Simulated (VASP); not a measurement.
# LiH12ClO6 in VASP: notebook, part 2 of 3

VASP 6.6.1. Earlier steps stand in the parts before.

## Step 5: Single point, PBEsol

INCAR reads:

```
PREC     = Accurate       # precision mode
ENCUT    = 650            # plane-wave cutoff, eV
EDIFF    = 1E-6           # SCF threshold, eV
ISMEAR   = -1             # smearing method
SIGMA    = 0.05           # smearing width, eV
LREAL    = F              # projectors in reciprocal space
LASPH    = T              # aspherical terms in the spheres
NELM     = 120            # most SCF steps
ALGO     = Normal         # electronic algorithm
ISIF     = 2              # what is computed and relaxed
LWAVE    = F              # write WAVECAR
LCHARG   = F              # write CHGCAR
GGA      = PS             # functional
NBANDS   = 45             # bands
GGA_COMPAT= F
```

KPOINTS reads:

```
Automatic mesh
0
Gamma
  1 1 1
```

POSCAR reads:

```
LiH12ClO6
1.0
    6.2692210000      0.0000000000      0.0000000000
    0.0000000000      6.2692210000      0.0000000000
    0.0000000000      0.0000000000      6.2692210000
O H Li Cl
6 12 1 1
Direct
    0.7001348333      0.0382344154      0.5413272239
    0.2058788484      0.7657729724      0.5160290250
    0.0337043470      0.9278026728      0.1692554785
    0.5180866969      0.2534445667      0.1997058327
    0.8375522254      0.4570105281      0.7020967996
    0.2290715226      0.3256225933      0.8868406458
    0.8397853577      0.0161104546      0.4709038013
    0.6923826740     -0.0486663335      0.6724599436
    0.3512079092      0.8267215337      0.5000621289
    0.1388051243      0.7611631493      0.3740177607
    0.1456002269      0.9228897817      0.0538663416
   -0.0942222327      0.8507117551      0.0918774438
    0.6007125925      0.3543342945      0.2712617724
    0.5384401028      0.1411977660      0.3056679610
    0.7376514562      0.5350744534      0.7938147339
    0.7893484693      0.3059231761      0.6905164134
    0.1032664186      0.2756163804      0.9569290985
    0.3482410335      0.2981231639      0.9903782304
    0.1324406972      0.5358560497      0.7052072339
    0.6459175709      0.8005779346     -0.0265104708
```

Potentials or basis: VASP PAW PBE potentials, release 64 (O, H, Li_sv, Cl).

Run with:

```console
$ cat potpaw_PBE.64/O/POTCAR potpaw_PBE.64/H/POTCAR potpaw_PBE.64/Li_sv/POTCAR potpaw_PBE.64/Cl/POTCAR > POTCAR
$ mpirun -np 1 vasp_gam > vasp.out
```

OUTCAR:

```text
PREC = Accurate
   ENCUT = 650
   EDIFF = 1E-6
   ISMEAR = -1
   LREAL = F
   LASPH = T
   NELM = 120
   ISIF = 2
   GGA = PS

 ion  position               nearest neighbor table
   1  0.700  0.038  0.541-   8 0.99   7 0.99
   2  0.206  0.766  0.516-  10 0.99   9 0.99  19 1.92
   3  0.034  0.928  0.169-  11 1.01  12 1.05
   4  0.518  0.253  0.200-  13 0.93  14 0.98
   5  0.838  0.457  0.702-  15 0.98  16 1.00  19 1.91
   6  0.229  0.326  0.887-  17 0.96  18 1.00  19 1.84
   7  0.840  0.016  0.471-   1 0.99
   8  0.692  0.951  0.672-   1 0.99
   9  0.351  0.827  0.500-   2 0.99
  10  0.139  0.761  0.374-   2 0.99
  11  0.146  0.923  0.054-   3 1.01
  12  0.906  0.851  0.092-   3 1.05
  13  0.601  0.354  0.271-   4 0.93
  14  0.538  0.141  0.306-   4 0.98
  15  0.738  0.535  0.794-   5 0.98
  16  0.789  0.306  0.691-   5 1.00
  17  0.103  0.276  0.957-   6 0.96
  18  0.348  0.298  0.990-   6 1.00
  19  0.132  0.536  0.705-   6 1.84   5 1.91   2 1.92
  20  0.646  0.801  0.973-

  LATTYP: Found a simple cubic cell.
 ALAT       =     6.2692210000

  Lattice vectors:

 A1 = (   6.2692210000,   0.0000000000,   0.0000000000)
 A2 = (   0.0000000000,   6.2692210000,   0.0000000000)
 A3 = (   0.0000000000,   0.0000000000,   6.2692210000)

Analysis of symmetry for initial positions (statically):
=====================================================================
 Subroutine PRICEL returns:
 Original cell was already a primitive cell.

 Routine SETGRP: Setting up the symmetry group for a
 simple cubic supercell.

 Subroutine GETGRP returns: Found  1 space group operations
 (whereof  1 operations were pure point group operations)
 out of a pool of 48 trial point group operations.

The static configuration has the point symmetry C_1 .

Analysis of symmetry for dynamics (positions and initial velocities):
=====================================================================
 Subroutine PRICEL returns:
 Original cell was already a primitive cell.

 Routine SETGRP: Setting up the symmetry group for a
 simple cubic supercell.

 Subroutine GETGRP returns: Found  1 space group operations
 (whereof  1 operations were pure point group operations)
 out of a pool of 48 trial point group operations.

The dynamic configuration has the point symmetry C_1 .

 Subroutine INISYM returns: Found  1 space group operations
 (whereof  1 operations are pure point group operations),
 and found     1 'primitive' translations

----------------------------------------------------------------------------------------

                                     Primitive cell

  volume of cell :     246.4000

  direct lattice vectors                    reciprocal lattice vectors
     6.269221000  0.000000000  0.000000000     0.159509451  0.000000000  0.000000000
     0.000000000  6.269221000  0.000000000     0.000000000  0.159509451  0.000000000
     0.000000000  0.000000000  6.269221000     0.000000000  0.000000000  0.159509451

  length of vectors
     6.269221000  6.269221000  6.269221000     0.159509451  0.159509451  0.159509451

  position of ions in fractional coordinates (direct lattice)
     0.700134833  0.038234415  0.541327224
     0.205878848  0.765772972  0.516029025
     0.033704347  0.927802673  0.169255478
     0.518086697  0.253444567  0.199705833
     0.837552225  0.457010528  0.702096800
     0.229071523  0.325622593  0.886840646
[... 12 lines left out ...]
     0.132440697  0.535856050  0.705207234
     0.645917571  0.800577935  0.973489529

  ion indices of the primitive-cell ions
   primitive index   ion index
                 1           1
                 2           2
                 3           3
                 4           4
                 5           5
                 6           6
[... 12 lines left out ...]
                19          19
                20          20

----------------------------------------------------------------------------------------

 KPOINTS: Automatic mesh

Automatic generation of k-mesh.
 Grid dimensions read from file:
 generate k-points for:    1    1    1

 Generating k-lattice:

  Cartesian coordinates                     Fractional coordinates (reciprocal lattice)
     0.159509451  0.000000000  0.000000000     1.000000000  0.000000000  0.000000000
     0.000000000  0.159509451  0.000000000     0.000000000  1.000000000  0.000000000
     0.000000000  0.000000000  0.159509451     0.000000000  0.000000000  1.000000000

  Length of vectors
     0.159509451  0.159509451  0.159509451

  Shift w.r.t. Gamma in fractional coordinates (k-lattice)
     0.000000000  0.000000000  0.000000000

 Subroutine IBZKPT returns following result:
 ===========================================

 Found      1 irreducible k-points:

 Following reciprocal coordinates:
            Coordinates               Weight
  0.000000  0.000000  0.000000      1.000000
   k-points           NKPTS =      1   k-points in BZ     NKDIM =      1   number of bands    NBANDS=     45
   number of dos      NEDOS =    301   number of ions     NIONS =     20
   total plane-waves  NPLWV = 157464
   dimension x,y,z NGX =    54 NGY =   54 NGZ =   54
   dimension x,y,z NGXF=   108 NGYF=  108 NGZF=  108
   ions per type =               6  12   1   1
   NGX,Y,Z   is equivalent  to a cutoff of  14.32, 14.32, 14.32 a.u.
   NGXF,Y,Z  is equivalent  to a cutoff of  28.64, 28.64, 28.64 a.u.
 SYSTEM =  unknown system
   PREC   = accura    normal or accurate (medium, high low for compatibility)
   ISTART =      0    job   : 0-new  1-cont  2-samecut
   ICHARG =      2    charge: 1-file 2-atom 10-const
   ISPIN  =      1    spin polarized calculation?
   LNONCOLLINEAR =      F non collinear calculations
   LSORBIT =      F    spin-orbit coupling
   LASPH  =      T    aspherical Exc in radial PAW
   ENCUT  =  650.0 eV  47.77 Ry    6.91 a.u.  13.03 13.03 13.03*2*pi/ulx,y,z
   NELM   =    120;   NELMIN=  2; NELMDL= -5     # of ELM steps
   EDIFF  = 0.1E-05   stopping-criterion for ELM
   LREAL  =      F    real-space projection
   EDIFFG = 0.1E-04   stopping-criterion for IOM
   NSW    =      0    number of steps for IOM
   IBRION =     -1    ionic relax: 0-MD 1-quasi-New 2-CG
   NFREE  =      0    steps in history (QN), initial steepest desc. (CG)
   ISIF   =      2    stress and relaxation
   ISYM   =      2    0-nonsym 1-usesym 2-fastsym
   POTIM  = 0.5000    time-step for ionic-motion
   TEBEG  =    0.0;   TEEND  =   0.0 temperature during run
   PSTRESS=    0.0 pullay stress
   NELECT =      58.0000    total number of electrons
   NUPDOWN=      -1.0000    fix difference up-down
   EMIN   =  10.00;   EMAX   =-10.00  energy-range for DOS
   EFERMI =   0.00;   METHOD = LEGACY
   ISMEAR =    -1;   SIGMA  =   0.05  broadening in eV -4-tet -1-fermi 0-gaus
   EFERMI_NEDOS =   21; number of points for ismear=-14 and -15
   IALGO  =     38    algorithm
   IMIX   =      4    mixing-type and parameters
     AMIX     =   0.40;   BMIX     =  1.00
     AMIX_MAG =   1.60;   BMIX_MAG =  1.00
  volume/ion in A,a.u.               =      12.32        83.14
  Fermi-wavevector in a.u.,A,eV,Ry     =   1.010812  1.910159 13.901641  1.021742
  Thomas-Fermi vector in A             =   2.143824
   LORBIT       =      0    0 simple, 1 ext, 2 COOP (PROOUT), +10 PAW based schemes
   GGA     = PS    functional components
   LHFCALC =     F    Hartree Fock is set to
   AEXX    =    0.0000 exact exchange contribution
   IVDW    =     0    specifies the selected vdW correction
   LEPSILON=     F    determine dielectric tensor
   LRPA    =     F    only Hartree local field effects (RPA)
 non-spin polarized calculation
  energy-cutoff  :      650.00
  volume of cell :      246.40
 maximum number of plane-waves:      4586
 NGX is ok and might be reduce to    54
   NGX = 27   NGY = 27   NGZ = 27

 number of electron      58.0000001 magnetization

 Free energy of the ion-electron system (eV)
  ---------------------------------------------------
  ext. energy  EPLUGINS =         0.00000000
  ---------------------------------------------------
  free energy    TOTEN  =       -95.69906241 eV

  energy without entropy =      -95.69906241  energy(sigma->0) =      -95.69906241

 E-fermi :  -1.7654     XC(G=0):  -6.5774

 val. band max:       -3.1146013063   @ k =   0.0000   0.0000   0.0000
 cond. band min:       1.0459607403   @ k =   0.0000   0.0000   0.0000
 fundamental gap:      4.1605620466
 Fermi energy:        -1.7654181043

 k-point     1 :       0.0000    0.0000    0.0000
  band No.  band energies     occupation
      1     -45.3397      2.00000
      2     -22.4582      2.00000
      3     -22.1436      2.00000
      4     -22.0692      2.00000
      5     -22.0052      2.00000
      6     -21.7538      2.00000
[... 33 lines left out ...]
     40       6.9739      0.00000
     41       7.0332      0.00000
 [bands above 41 left out]

------------------------ aborting loop because EDIFF is reached ----------------------------------------

  FORCE on cell =-STRESS in cart. coord.  units (eV):
  Direction    XX          YY          ZZ          XY          YZ          ZX
  --------------------------------------------------------------------------------------
  -------------------------------------------------------------------------------------
  Total       -1.0023609      1.5345452     -0.7166582      0.1226167      0.4280392      1.1073698
  in kB       -6.5176941      9.9781388     -4.6599570      0.7972958      2.7832575      7.2004978
  external PRESSURE =      -0.3998374 kB  Pullay stress =       0.0000000 kB

 VOLUME and BASIS-vectors are now :
 -----------------------------------------------------------------------------
  energy-cutoff  :      650.00
  volume of cell :      246.40
      direct lattice vectors                 reciprocal lattice vectors
     6.269221000  0.000000000  0.000000000     0.159509451  0.000000000  0.000000000
     0.000000000  6.269221000  0.000000000     0.000000000  0.159509451  0.000000000
     0.000000000  0.000000000  6.269221000     0.000000000  0.000000000  0.159509451

 POSITION                                       TOTAL-FORCE (eV/Angst)
 -----------------------------------------------------------------------------------
      4.38930      0.23970      3.39370         0.388054      0.643231     -0.588728
      1.29070      4.80080      3.23510         0.939732     -0.412037      0.852703
      0.21130      5.81660      1.06110         0.432529     -0.776466     -1.485804
      3.24800      1.58890      1.25200        -1.061866     -1.252897     -0.694910
      5.25080      2.86510      4.40160         0.368244     -1.026243     -0.467941
      1.43610      2.04140      5.55980         1.155401      0.178227     -0.123869
[... 12 lines left out ...]
      0.83030      3.35940      4.42110        -0.043532      0.151421     -0.189031
      4.04940      5.01900      6.10302        -0.485941     -0.494993     -0.553280
 -----------------------------------------------------------------------------------
    total drift:                               -0.000219     -0.000785      0.000157

  FREE ENERGIE OF THE ION-ELECTRON SYSTEM (eV)
  ---------------------------------------------------
  free  energy   TOTEN  =       -95.6990624141 eV

  energy  without entropy=      -95.6990624141  energy(sigma->0) =      -95.69906241
```

Wall time 38 s (1 thread of Intel Xeon 8481C, shared host); peak memory 0.39 GiB.

What came out:

```yaml
Free_energy: -95.6991 eV
Pressure: 0.0 GPa
Largest_force: 2.795 eV/Å
```

Forces in eV/Å, atoms in the order of the input:
```
O    0.388  0.643 -0.589
O    0.940 -0.412  0.853
O    0.433 -0.776 -1.486
O   -1.062 -1.253 -0.695
O    0.368 -1.026 -0.468
O    1.155  0.178 -0.124
H   -0.428 -0.253  0.249
H    0.110 -0.341  0.462
H   -0.803 -0.293 -0.041
H   -0.015  0.734 -0.513
H   -0.617  0.192  1.077
H    0.451  0.839  0.614
H    1.224  2.435  0.616
H   -0.219 -0.958 -0.027
H   -0.332  0.499  0.447
H   -0.056  0.485 -0.177
H   -0.871 -0.444  0.558
H   -0.136  0.093 -0.012
Li  -0.044  0.151 -0.189
Cl  -0.486 -0.495 -0.553
```

Levels at points of the mesh, in eV from the Fermi level:
| k point | band 27 | band 28 | band 29 | band 30 | band 31 | band 32 |
| --- | --- | --- | --- | --- | --- | --- |
| (0.00, 0.00, 0.00) | -1.62 | -1.49 | -1.35 | 2.81 | 5.46 | 5.97 |

Caveat: the k points lie up to 1.00 Å⁻¹ apart, too coarse for converged energies, forces and pressures; the atoms stand as in a frame of molecular dynamics; the PAW data sets were made with another functional, which shifts forces and pressure a little.

[end of part 2 of 3]
